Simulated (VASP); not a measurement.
# HfVF6 (P1) in VASP: single point with r2SCAN

Aim: the single point of HfVF6 with r2SCAN.

All numbers are computed with VASP 6.6.1; they aren't measurements. Logs are shortened: lines on timing, memory, paths and dates and some standing lists are left out, and cuts for length are marked.

### Step 1. The cell of the first run

The typed cell holds 8 atoms: a = 5.557 Å, b = 5.553 Å, c = 5.557 Å, α = 59.93°, β = 60.01°, γ = 60.05°.

### Step 2. Single point, r2SCAN

Input file POSCAR:

```
HfVF6
1.0
   -0.0024810000      3.9313880000      3.9277470000
    3.9302560000      0.0018440000      3.9234220000
    3.9307180000      3.9275260000      0.0013810000
F V Hf
6 1 1
Direct
    0.2531710000      0.2875520000      0.7327890000
    0.7813630000      0.7499180000      0.2281070000
    0.7745490000      0.2411300000      0.2390610000
    0.2508260000      0.7614840000      0.7507170000
    0.2209480000      0.7493620000      0.2811460000
    0.7445660000      0.2498600000      0.7427320000
    0.5054380000      0.5549510000      0.4761750000
    0.0111730000      0.0045890000      0.9934250000
```

Input file INCAR.step1:

```
ALGO = Normal ; EDIFF = 1E-4
ENCUT = 520 ; GGA = PE
ISMEAR = -5 ; LASPH = T
LCHARG = F ; LMAXMIX = 4
LREAL = F ; LWAVE = T
NELM = 100 ; PREC = Accurate
SIGMA = 0.2191
```

Input file INCAR.step2:

```
ALGO = Normal ; EDIFF = 1E-7
ENCUT = 520 ; ISIF = 2
ISMEAR = 1 ; ISTART = 1
LASPH = T ; LCHARG = F
LMAXMIX = 4 ; LMIXTAU = T
LORBIT = 11 ; LREAL = F
LWAVE = F ; METAGGA = R2SCAN
NELM = 100 ; PREC = Accurate
SIGMA = 0.2191
```

Input file KPOINTS:

```
Automatic mesh
0
Gamma
  4 4 4
  0.5 0.5 0.5
```

Potentials or basis: VASP PAW PBE potentials, release 64 (F, V_sv, Hf_pv).

Launch:

```bash
> cat potpaw_PBE.64/F/POTCAR potpaw_PBE.64/V_sv/POTCAR potpaw_PBE.64/Hf_pv/POTCAR > POTCAR
> cp INCAR.step1 INCAR
> mpirun -np 1 vasp_std > vasp.out
> cp INCAR.step2 INCAR
> mpirun -np 1 vasp_std > vasp.out
```

OUTCAR:

```text
EDIFF = 1E-7
   ENCUT = 520
   ISIF = 2
   ISMEAR = 1
   ISTART = 1
   LASPH = T
   LORBIT = 11
   LREAL = F
   METAGGA = R2SCAN
   NELM = 100
   PREC = Accurate

 ion  position               nearest neighbor table
   1  0.253  0.288  0.733-   7 2.04   8 2.06
   2  0.781  0.750  0.228-   7 1.86   8 1.90
   3  0.775  0.241  0.239-   8 1.90   7 2.18
   4  0.251  0.761  0.751-   7 1.90   8 1.91
   5  0.221  0.749  0.281-   7 1.92   8 1.97
   6  0.745  0.250  0.743-   7 2.01   8 2.03
   7  0.505  0.555  0.476-   2 1.86   4 1.90   5 1.92   6 2.01   1 2.04   3 2.18
   8  0.011  0.005  0.993-   3 1.90   2 1.90   4 1.91   5 1.97   6 2.03   1 2.06

  LATTYP: Found a triclinic cell.
 ALAT       =     5.5572488030
 B/A-ratio  =     1.4138421024
 C/A-ratio  =     0.9993058754
 COS(alpha) =     0.0006632602
 COS(beta)  =     0.4992521026
 COS(gamma) =     0.7079474102

  Lattice vectors:

 A1 = (   0.0024810000,  -3.9313880000,  -3.9277470000)
 A2 = (   0.0020190000,  -7.8570700000,  -0.0057060000)
 A3 = (  -3.9302560000,  -0.0018440000,  -3.9234220000)

Analysis of symmetry for initial positions (statically):
=====================================================================
 Subroutine PRICEL returns:
 Original cell was already a primitive cell.

 Routine SETGRP: Setting up the symmetry group for a
 triclinic supercell.

 Subroutine GETGRP returns: Found  1 space group operations
 (whereof  1 operations were pure point group operations)
 out of a pool of  2 trial point group operations.

The static configuration has the point symmetry C_1 .

Analysis of symmetry for dynamics (positions and initial velocities):
=====================================================================
 Subroutine PRICEL returns:
 Original cell was already a primitive cell.

 Routine SETGRP: Setting up the symmetry group for a
 triclinic supercell.

 Subroutine GETGRP returns: Found  1 space group operations
 (whereof  1 operations were pure point group operations)
 out of a pool of  2 trial point group operations.

The dynamic configuration has the point symmetry C_1 .

 Subroutine INISYM returns: Found  1 space group operations
 (whereof  1 operations are pure point group operations),
 and found     1 'primitive' translations

----------------------------------------------------------------------------------------

                                     Primitive cell

  volume of cell :     121.2472

  direct lattice vectors                    reciprocal lattice vectors
    -0.002481000  3.931388000  3.927747000    -0.127090291  0.127148836  0.127251903
     3.930256000  0.001844000  3.923422000     0.127185632 -0.127333842  0.127532218
     3.930718000  3.927526000  0.001381000     0.127155546  0.127399130 -0.127436909

  length of vectors
     5.557248803  5.553391380  5.556618251     0.220253979  0.220577784  0.220543051

  position of ions in fractional coordinates (direct lattice)
     0.253171000  0.287552000  0.732789000
     0.781363000  0.749918000  0.228107000
     0.774549000  0.241130000  0.239061000
     0.250826000  0.761484000  0.750717000
     0.220948000  0.749362000  0.281146000
     0.744566000  0.249860000  0.742732000
     0.505438000  0.554951000  0.476175000
     0.011173000  0.004589000  0.993425000

  ion indices of the primitive-cell ions
   primitive index   ion index
                 1           1
                 2           2
                 3           3
                 4           4
                 5           5
                 6           6
                 7           7
                 8           8

----------------------------------------------------------------------------------------

 KPOINTS: Automatic mesh

Automatic generation of k-mesh.
 Grid dimensions read from file:
 generate k-points for:    4    4    4

 Generating k-lattice:

  Cartesian coordinates                     Fractional coordinates (reciprocal lattice)
    -0.031772573  0.031787209  0.031812976     0.250000000 -0.000000000 -0.000000000
     0.031796408 -0.031833461  0.031883054     0.000000000  0.250000000  0.000000000
     0.031788887  0.031849782 -0.031859227    -0.000000000  0.000000000  0.250000000

  Length of vectors
     0.055063495  0.055144446  0.055135763

  Shift w.r.t. Gamma in fractional coordinates (k-lattice)
     0.500000000  0.500000000  0.500000000

 Subroutine IBZKPT returns following result:
 ===========================================

 Found     32 irreducible k-points:

 Following reciprocal coordinates:
            Coordinates               Weight
  0.125000  0.125000  0.125000      2.000000
  0.375000  0.125000  0.125000      2.000000
 -0.375000  0.125000  0.125000      2.000000
 -0.125000  0.125000  0.125000      2.000000
  0.125000  0.375000  0.125000      2.000000
  0.375000  0.375000  0.125000      2.000000
[... 16 lines left out ...]
 -0.375000  0.375000  0.375000      2.000000
 -0.125000  0.375000  0.375000      2.000000
 [... further k-points ...]
   k-points           NKPTS =     32   k-points in BZ     NKDIM =     32   number of bands    NBANDS=     39
   number of dos      NEDOS =    301   number of ions     NIONS =      8
   total plane-waves  NPLWV =  74088
   dimension x,y,z NGX =    42 NGY =   42 NGZ =   42
   dimension x,y,z NGXF=    84 NGYF=   84 NGZF=   84
   ions per type =               6   1   1
   NGX,Y,Z   is equivalent  to a cutoff of  12.56, 12.57, 12.57 a.u.
   NGXF,Y,Z  is equivalent  to a cutoff of  25.13, 25.15, 25.13 a.u.
 SYSTEM =  unknown system
   PREC   = accura    normal or accurate (medium, high low for compatibility)
   ISTART =      1    job   : 0-new  1-cont  2-samecut
   ICHARG =      0    charge: 1-file 2-atom 10-const
   ISPIN  =      1    spin polarized calculation?
   LNONCOLLINEAR =      F non collinear calculations
   LSORBIT =      F    spin-orbit coupling
   LASPH  =      T    aspherical Exc in radial PAW
   ENCUT  =  520.0 eV  38.22 Ry    6.18 a.u.  10.33 10.33 10.33*2*pi/ulx,y,z
   NELM   =    100;   NELMIN=  2; NELMDL=  0     # of ELM steps
   EDIFF  = 0.1E-06   stopping-criterion for ELM
   LREAL  =      F    real-space projection
   EDIFFG = 0.1E-05   stopping-criterion for IOM
   NSW    =      0    number of steps for IOM
   IBRION =     -1    ionic relax: 0-MD 1-quasi-New 2-CG
   NFREE  =      0    steps in history (QN), initial steepest desc. (CG)
   ISIF   =      2    stress and relaxation
   ISYM   =      2    0-nonsym 1-usesym 2-fastsym
   POTIM  = 0.5000    time-step for ionic-motion
   TEBEG  =    0.0;   TEEND  =   0.0 temperature during run
   PSTRESS=    0.0 pullay stress
   NELECT =      65.0000    total number of electrons
   NUPDOWN=      -1.0000    fix difference up-down
   EMIN   =  10.00;   EMAX   =-10.00  energy-range for DOS
   EFERMI =   0.00;   METHOD = LEGACY
   ISMEAR =     1;   SIGMA  =   0.22  broadening in eV -4-tet -1-fermi 0-gaus
   EFERMI_NEDOS =   21; number of points for ismear=-14 and -15
   IALGO  =     38    algorithm
   IMIX   =      4    mixing-type and parameters
     AMIX     =   0.40;   BMIX     =  1.00
     AMIX_MAG =   1.60;   BMIX_MAG =  1.00
  volume/ion in A,a.u.               =      15.16       102.28
  Fermi-wavevector in a.u.,A,eV,Ry     =   1.329909  2.513164 24.064068  1.768659
  Thomas-Fermi vector in A             =   2.459036
   LORBIT       =     11    0 simple, 1 ext, 2 COOP (PROOUT), +10 PAW based schemes
   METAGGA = R2SCAN    functional components
   LHFCALC =     F    Hartree Fock is set to
   AEXX    =    0.0000 exact exchange contribution
   IVDW    =     0    specifies the selected vdW correction
   LEPSILON=     F    determine dielectric tensor
   LRPA    =     F    only Hartree local field effects (RPA)
 non-spin polarized calculation
 Methfessel and Paxton  Order N= 1 SIGMA  =   0.22
  energy-cutoff  :      520.00
  volume of cell :      121.25
 maximum number of plane-waves:      3278
 NGX is ok and might be reduce to    42
   NGX = 21   NGY = 21   NGZ = 21

 number of electron      65.0000016 magnetization

 Free energy of the ion-electron system (eV)
  ---------------------------------------------------
  ext. energy  EPLUGINS =         0.00000000
  ---------------------------------------------------
  free energy    TOTEN  =      -103.89147905 eV

  energy without entropy =     -103.80748168  energy(sigma->0) =     -103.86347993

 E-fermi :   3.8866     XC(G=0):  -9.1755

 val. band max:        3.8852212230   @ k =   0.1250  -0.3750   0.3750
 cond. band min:       3.8922781794   @ k =   0.1250   0.3750   0.1250
 fundamental gap:      0.0070569564
 Fermi energy:         3.8865541921

 k-point     1 :       0.1250    0.1250    0.1250
  band No.  band energies     occupation
      1     -63.7820      2.00000
      2     -36.8337      2.00000
      3     -36.7354      2.00000
      4     -36.4870      2.00000
      5     -31.7814      2.00000
      6     -31.5915      2.00000
[... 31 lines left out ...]
     38       5.9784     -0.00000
     39       6.1478     -0.00000

 k-point     2 :       0.3750    0.1250    0.1250
  band No.  band energies     occupation
      1     -63.7820      2.00000
      2     -36.8335      2.00000
      3     -36.7350      2.00000
      4     -36.4871      2.00000
      5     -31.7814      2.00000
      6     -31.5964      2.00000
[... 913 lines left out ...]
     38       6.0895     -0.00000
     39       6.3631     -0.00000

 k-point    24 :      -0.1250    0.3750    0.3750
  band No.  band energies     occupation
      1     -63.7820      2.00000
      2     -36.8339      2.00000
      3     -36.7356      2.00000
      4     -36.4874      2.00000
      5     -31.7827      2.00000
      6     -31.5924      2.00000
[... 31 lines left out ...]
     38       5.9702     -0.00000
     39       6.1651     -0.00000

 [... further k-points ...]

------------------------ aborting loop because EDIFF is reached ----------------------------------------

  FORCE on cell =-STRESS in cart. coord.  units (eV):
  Direction    XX          YY          ZZ          XY          YZ          ZX
  --------------------------------------------------------------------------------------
  -------------------------------------------------------------------------------------
  Total       10.6146648      4.6325990      6.9385398      0.0794394      0.7015583     -1.0272175
  in kB      140.2636772     61.2158163     91.6868431      1.0497235      9.2704898    -13.5737971
  external PRESSURE =      97.7221122 kB  Pullay stress =       0.0000000 kB

 VOLUME and BASIS-vectors are now :
 -----------------------------------------------------------------------------
  energy-cutoff  :      520.00
  volume of cell :      121.25
      direct lattice vectors                 reciprocal lattice vectors
    -0.002481000  3.931388000  3.927747000    -0.127090291  0.127148836  0.127251903
     3.930256000  0.001844000  3.923422000     0.127185632 -0.127333842  0.127532218
     3.930718000  3.927526000  0.001381000     0.127155546  0.127399130 -0.127436909

 POSITION                                       TOTAL-FORCE (eV/Angst)
 -----------------------------------------------------------------------------------
      4.00991      3.87389      2.12359        -0.115920      0.192903     -0.763252
      3.84206      3.96912      6.01156         0.062867     -0.191387     -0.502952
      1.88546      3.98442      3.98862         2.710692     -0.395896      0.161192
      5.94306      3.93596      3.97384        -0.898764      0.091760      0.461432
      4.04974      1.97422      3.80828        -0.242972     -0.236917      0.633026
      3.89964      5.84474      3.90580         0.156339      0.411313      0.399161
      4.05156      3.85829      4.16320        -2.091503      1.291641     -3.009969
      3.92288      3.94564      0.06326         0.419261     -1.163419      2.621363
 -----------------------------------------------------------------------------------
    total drift:                               -0.004401      0.000816     -0.002014

  FREE ENERGIE OF THE ION-ELECTRON SYSTEM (eV)
  ---------------------------------------------------
  free  energy   TOTEN  =      -103.8914790515 eV

  energy  without entropy=     -103.8074816836  energy(sigma->0) =     -103.86347993

 total charge

# of ion       s       p       d       tot
------------------------------------------
    1        1.739   4.413   0.000   6.151
    2        1.747   4.461   0.000   6.207
    3        1.744   4.430   0.000   6.174
    4        1.746   4.452   0.000   6.198
    5        1.743   4.441   0.000   6.184
    6        1.739   4.419   0.000   6.158
    7        2.153   6.164   3.127  11.445
    8        0.326   6.755   1.623   8.704
--------------------------------------------------
tot         12.937  39.535   4.750  57.222
```

It took 11 min on 1 thread of AMD EPYC 9R45 (Zen 5), shared host; peak memory 0.33 GiB.

Results:

| Property | Result |
| --- | --- |
| Free energy | -103.8915 eV |
| Pressure | 9.8 GPa |
| Largest force | 3.886 eV/Å |
| Band gap on the k mesh | zero (an odd number of electrons rules out a gap without spin polarisation) |
| Valence electrons inside the program's atomic spheres | F 6.15, 6.21, 6.17, 6.20, 6.18, 6.16; V 11.45; Hf 8.70 |

Forces in eV/Å, atoms in the order of the input:
```
F   -0.116  0.193 -0.763
F    0.063 -0.191 -0.503
F    2.711 -0.396  0.161
F   -0.899  0.092  0.461
F   -0.243 -0.237  0.633
F    0.156  0.411  0.399
V   -2.092  1.292 -3.010
Hf   0.419 -1.163  2.621
```

Stress tensor (GPa, compression positive):
```
14.03  0.10 -1.36
 0.10  6.12  0.93
-1.36  0.93  9.17
```

Levels at points of the mesh, in eV from the Fermi level:
| k point | band 29 | band 30 | band 31 | band 32 | band 33 | band 34 | band 35 | band 36 |
| --- | --- | --- | --- | --- | --- | --- | --- | --- |
| (0.12, 0.12, 0.12) | -7.43 | -7.24 | -7.17 | -0.33 | -0.28 | -0.17 | 1.04 | 1.83 |

Caveat: the stress differs along the axes, from 6 to 14 GPa; the PAW data sets were made with another functional, which shifts forces and pressure a little; spin-orbit coupling is left out, which moves the levels of the heavy elements; an odd number of electrons without spin polarisation forces a metal; a magnetic or distorted state may lie lower; the run has no spin polarisation; semilocal functionals often make such compounds metallic where correlation or magnetic order opens a gap, which also shifts bond lengths.
